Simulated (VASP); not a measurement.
These are LDA (Ceperley-Alder, Perdew-Zunger), VASP's LDA PAW potentials (set 64) (plane waves; VASP 6.6.1) values and carry that method's errors.

A VASP calculation is set up with these files.

INCAR:
```
# general
SYSTEM   =  CdSe
PREC     =  Accurate
ENCUT    =  500
LREAL    =  F
LASPH    =  T

# electronic loop
EDIFF    =  1E-6
NELM     =  100
ALGO     =  Normal
LMAXMIX  =  4

# smearing
ISMEAR   =  0
SIGMA    =  0.05

# ions
IBRION   =  2
NSW      =  40
ISIF     =  3
EDIFFG   =  -0.02
PSTRESS  =  300

# output
LWAVE    =  F
LCHARG   =  F
```

**POSCAR**
```
CdSe
1.0
  1.9556108164  -3.3872146174   0.0000000000
  1.9556108164   3.3872146174   0.0000000000
  0.0000000000   0.0000000000   6.6674359358
Cd Se
2 2
Cart
  1.9556108164  -1.1290737973   3.3780939652
  1.9556108164   1.1290737973   0.0443759973
  1.9556108164  -1.1290737973   5.7962978825
  1.9556108164   1.1290737973   2.4625799146
```

KPOINTS:
```
Automatic mesh
0
Gamma
7 7 4
0 0 0
```

POTCAR, in this order: Cd Se (LDA.64 set). Program: vasp_std.

What VASP printed:

**OSZICAR**
```
...
DAV:   2    -0.114427435023E+02    0.43476E-02   -0.10092E-02  1266   0.101E+00    0.225E-01
DAV:   3    -0.114411351355E+02    0.16084E-02   -0.35452E-03  1176   0.462E-01    0.930E-02
DAV:   4    -0.114410756148E+02    0.59521E-04   -0.42496E-04  1182   0.192E-01    0.461E-02
DAV:   5    -0.114410653401E+02    0.10275E-04   -0.14689E-05  1200   0.385E-02    0.238E-02
DAV:   6    -0.114410643036E+02    0.10364E-05   -0.55141E-06  1116   0.196E-02    0.420E-03
DAV:   7    -0.114410642885E+02    0.15143E-07   -0.71004E-07   546   0.672E-03
  13 F= 0.38972549E+01 E0= 0.38972552E+01  d E =-.612620E-02
       N       E                     dE             d eps       ncg     rms          rms(c)
DAV:   1    -0.114465448828E+02   -0.54806E-02   -0.34456E+00  1062   0.129E+01    0.830E-01
DAV:   2    -0.114291735118E+02    0.17371E-01   -0.40603E-02  1266   0.201E+00    0.450E-01
DAV:   3    -0.114228092017E+02    0.63643E-02   -0.14253E-02  1146   0.929E-01    0.186E-01
DAV:   4    -0.114225850449E+02    0.22416E-03   -0.17045E-03  1206   0.389E-01    0.927E-02
DAV:   5    -0.114225427215E+02    0.42323E-04   -0.61520E-05  1158   0.785E-02    0.484E-02
DAV:   6    -0.114225383558E+02    0.43657E-05   -0.22628E-05  1182   0.396E-02    0.856E-03
DAV:   7    -0.114225383171E+02    0.38633E-07   -0.29980E-06  1042   0.136E-02
  14 F= 0.38921260E+01 E0= 0.38921413E+01  d E =-.112551E-01
       N       E                     dE             d eps       ncg     rms          rms(c)
DAV:   1    -0.114697964235E+02   -0.47258E-01   -0.13814E+01  1062   0.257E+01    0.167E+00
DAV:   2    -0.114006776279E+02    0.69119E-01   -0.16577E-01  1278   0.397E+00    0.901E-01
DAV:   3    -0.113759439341E+02    0.24734E-01   -0.56910E-02  1122   0.187E+00    0.373E-01
DAV:   4    -0.113751443536E+02    0.79958E-03   -0.67941E-03  1230   0.788E-01    0.189E-01
DAV:   5    -0.113749647792E+02    0.17957E-03   -0.26637E-04  1152   0.161E-01    0.999E-02
DAV:   6    -0.113749465725E+02    0.18207E-04   -0.91660E-05  1212   0.798E-02    0.180E-02
DAV:   7    -0.113749464970E+02    0.75515E-07   -0.11979E-05  1104   0.275E-02    0.859E-03
DAV:   8    -0.113749463386E+02    0.15842E-06   -0.69895E-07   660   0.502E-03
  15 F= 0.38883617E+01 E0= 0.38885361E+01  d E =-.150194E-01
       N       E                     dE             d eps       ncg     rms          rms(c)
DAV:   1    -0.113895159594E+02   -0.14569E-01   -0.55498E-01  1062   0.519E+00    0.350E-01
DAV:   2    -0.113867837427E+02    0.27322E-02   -0.65393E-03  1260   0.832E-01    0.179E-01
DAV:   3    -0.113858256216E+02    0.95812E-03   -0.19943E-03  1122   0.348E-01    0.780E-02
DAV:   4    -0.113857686458E+02    0.56976E-04   -0.24958E-04  1230   0.147E-01    0.369E-02
DAV:   5    -0.113857625378E+02    0.61080E-05   -0.11846E-05  1146   0.376E-02    0.183E-02
DAV:   6    -0.113857620637E+02    0.47409E-06   -0.36810E-06  1028   0.174E-02
  16 F= 0.38883242E+01 E0= 0.38885209E+01  d E =-.150570E-01
       N       E                     dE             d eps       ncg     rms          rms(c)
DAV:   1    -0.113722900784E+02    0.13472E-01   -0.36835E-02  1152   0.172E+00    0.198E-01
DAV:   2    -0.113715407454E+02    0.74933E-03   -0.19387E-03  1230   0.588E-01    0.108E-01
DAV:   3    -0.113713838466E+02    0.15690E-03   -0.25914E-04  1182   0.128E-01    0.740E-02
DAV:   4    -0.113713377680E+02    0.46079E-04   -0.73907E-05  1164   0.783E-02    0.130E-02
DAV:   5    -0.113713358937E+02    0.18743E-05   -0.14361E-05  1230   0.484E-02    0.789E-03
DAV:   6    -0.113713358566E+02    0.37064E-07   -0.12976E-06   570   0.127E-02
  17 F= 0.38863668E+01 E0= 0.38865545E+01  d E =-.195732E-02
       N       E                     dE             d eps       ncg     rms          rms(c)
DAV:   1    -0.113344241080E+02    0.36912E-01   -0.33322E-01  1164   0.516E+00    0.597E-01
DAV:   2    -0.113276623022E+02    0.67618E-02   -0.17484E-02  1218   0.177E+00    0.325E-01
DAV:   3    -0.113262266794E+02    0.14356E-02   -0.23751E-03  1200   0.388E-01    0.219E-01
DAV:   4    -0.113258152659E+02    0.41141E-03   -0.67427E-04  1140   0.236E-01    0.383E-02
DAV:   5    -0.113257991193E+02    0.16147E-04   -0.12596E-04  1230   0.144E-01    0.237E-02
DAV:   6    -0.113257988238E+02    0.29554E-06   -0.11635E-05  1134   0.372E-02    0.115E-02
DAV:   7    -0.113257987931E+02    0.30639E-07   -0.40796E-07   564   0.478E-03
  18 F= 0.38826009E+01 E0= 0.38826940E+01  d E =-.572327E-02
       N       E                     dE             d eps       ncg     rms          rms(c)
DAV:   1    -0.112588270777E+02    0.66972E-01   -0.13494E+00  1164   0.104E+01    0.121E+00
DAV:   2    -0.112313040954E+02    0.27523E-01   -0.70942E-02  1218   0.356E+00    0.650E-01
DAV:   3    -0.112253322978E+02    0.59718E-02   -0.10020E-02  1200   0.796E-01    0.430E-01
DAV:   4    -0.112237164846E+02    0.16158E-02   -0.27700E-03  1146   0.475E-01    0.747E-02
DAV:   5    -0.112236548242E+02    0.61660E-04   -0.48559E-04  1236   0.285E-01    0.480E-02
DAV:   6    -0.112236533949E+02    0.14293E-05   -0.43711E-05  1128   0.726E-02    0.232E-02
DAV:   7    -0.112236532543E+02    0.14058E-06   -0.18004E-06   942   0.101E-02
  19 F= 0.38854534E+01 E0= 0.38854552E+01  d E =-.287076E-02
       N       E                     dE             d eps       ncg     rms          rms(c)
DAV:   1    -0.113157200505E+02   -0.92067E-01   -0.68431E-01  1164   0.744E+00    0.876E-01
DAV:   2    -0.113015913624E+02    0.14129E-01   -0.36359E-02  1212   0.256E+00    0.475E-01
DAV:   3    -0.112986023257E+02    0.29890E-02   -0.48765E-03  1206   0.560E-01    0.322E-01
DAV:   4    -0.112977116301E+02    0.89070E-03   -0.14385E-03  1146   0.340E-01    0.548E-02
DAV:   5    -0.112976759661E+02    0.35664E-04   -0.26846E-04  1248   0.206E-01    0.334E-02
DAV:   6    -0.112976753300E+02    0.63606E-06   -0.24781E-05  1122   0.544E-02    0.171E-02
DAV:   7    -0.112976752923E+02    0.37761E-07   -0.85426E-07   594   0.697E-03
  20 F= 0.38819423E+01 E0= 0.38819841E+01  d E =-.638182E-02
       N       E                     dE             d eps       ncg     rms          rms(c)
DAV:   1    -0.112951578561E+02    0.25175E-02   -0.86269E-04  1164   0.260E-01    0.312E-02
DAV:   2    -0.112951398512E+02    0.18005E-04   -0.45179E-05  1218   0.900E-02    0.167E-02
DAV:   3    -0.112951360165E+02    0.38347E-05   -0.62818E-06  1188   0.200E-02    0.111E-02
DAV:   4    -0.112951349139E+02    0.11026E-05   -0.16723E-06   606   0.120E-02    0.190E-03
DAV:   5    -0.112951348832E+02    0.30661E-07   -0.49428E-07   528   0.879E-03
  21 F= 0.38819417E+01 E0= 0.38819800E+01  d E =-.638248E-02
       N       E                     dE             d eps       ncg     rms          rms(c)
DAV:   1    -0.113035848320E+02   -0.84499E-02   -0.38936E-03  1134   0.643E-01    0.789E-02
DAV:   2    -0.113034807060E+02    0.10413E-03   -0.33393E-04  1182   0.260E-01    0.337E-02
DAV:   3    -0.113034689253E+02    0.11781E-04   -0.30488E-05  1188   0.493E-02    0.281E-02
DAV:   4    -0.113034661621E+02    0.27632E-05   -0.63629E-06  1134   0.215E-02    0.374E-03
DAV:   5    -0.113034659253E+02    0.23675E-06   -0.16451E-06   546   0.195E-02
  22 F= 0.38818221E+01 E0= 0.38818577E+01  d E =-.119539E-03
       N       E                     dE             d eps       ncg     rms          rms(c)
DAV:   1    -0.113168660846E+02   -0.13400E-01   -0.98413E-03  1134   0.103E+00    0.124E-01
DAV:   2    -0.113166062595E+02    0.25983E-03   -0.83075E-04  1176   0.409E-01    0.531E-02
DAV:   3    -0.113165765713E+02    0.29688E-04   -0.76442E-05  1200   0.779E-02    0.443E-02
DAV:   4    -0.113165695897E+02    0.69816E-05   -0.15966E-05  1140   0.340E-02    0.594E-03
DAV:   5    -0.113165690036E+02    0.58607E-06   -0.43027E-06   972   0.309E-02
  23 F= 0.38817378E+01 E0= 0.38817691E+01  d E =-.203862E-03
```

File OUTCAR:
```
------------------------ aborting loop because EDIFF is reached ----------------------------------------
  FORCE on cell =-STRESS in cart. coord.  units (eV):
  Direction    XX          YY          ZZ          XY          YZ          ZX
  --------------------------------------------------------------------------------------
  Total       15.2192263     15.2188256     15.2264257      0.0000000      0.0000000      0.0000000
  in kB      300.4129301    300.4050204    300.5550406      0.0000000      0.0000000      0.0000000
  external PRESSURE =       0.4576637 kB  Pullay stress =     300.0000000 kB
  volume of cell :       81.17
      direct lattice vectors                 reciprocal lattice vectors
     1.826391945 -3.163361997 -0.000000000     0.273763801 -0.158059685  0.000000000
     1.826391945  3.163361997  0.000000000     0.273763801  0.158059685 -0.000000000
     0.000000000  0.000000000  7.024439298     0.000000000 -0.000000000  0.142360117
  FREE ENERGIE OF THE ION-ELECTRON SYSTEM (eV)
  ---------------------------------------------------
  free  energy   TOTEN  =       -11.3165690036 eV

  energy  without entropy=      -11.3165063900  energy(sigma->0) =      -11.31653770
  enthalpy is  TOTEN    =         3.8817378191 eV   P V=       15.1983068227

 reached required accuracy - stopping structural energy minimisation
```
(Selected blocks of OUTCAR.)

**CONTCAR**
```
CdSe
   1.00000000000000
     1.8263919445720576   -3.1633619970584905   -0.0000000000000000
     1.8263919445720576    3.1633619970584905    0.0000000000000000
     0.0000000000000000    0.0000000000000000    7.0244392976217336
  Cd              Se
     2     2
Direct
     0.6666669999999968    0.3333330000000032    0.5213320699898999
     0.3333330000000032    0.6666669999999968    0.0213320699898998
     0.6666669999999968    0.3333330000000032    0.8546679300100978
     0.3333330000000032    0.6666669999999968    0.3546679300100979
```

Energy and stress use the plane-wave basis of the starting cell.

The compound is CdSe in the wurtzite structure. This run relaxes it under an external pressure of 30 GPa, where wurtzite is hypothetical: real CdSe turns to rocksalt at a far lower pressure. Symmetry was kept, so distortions that lower it aren't found.
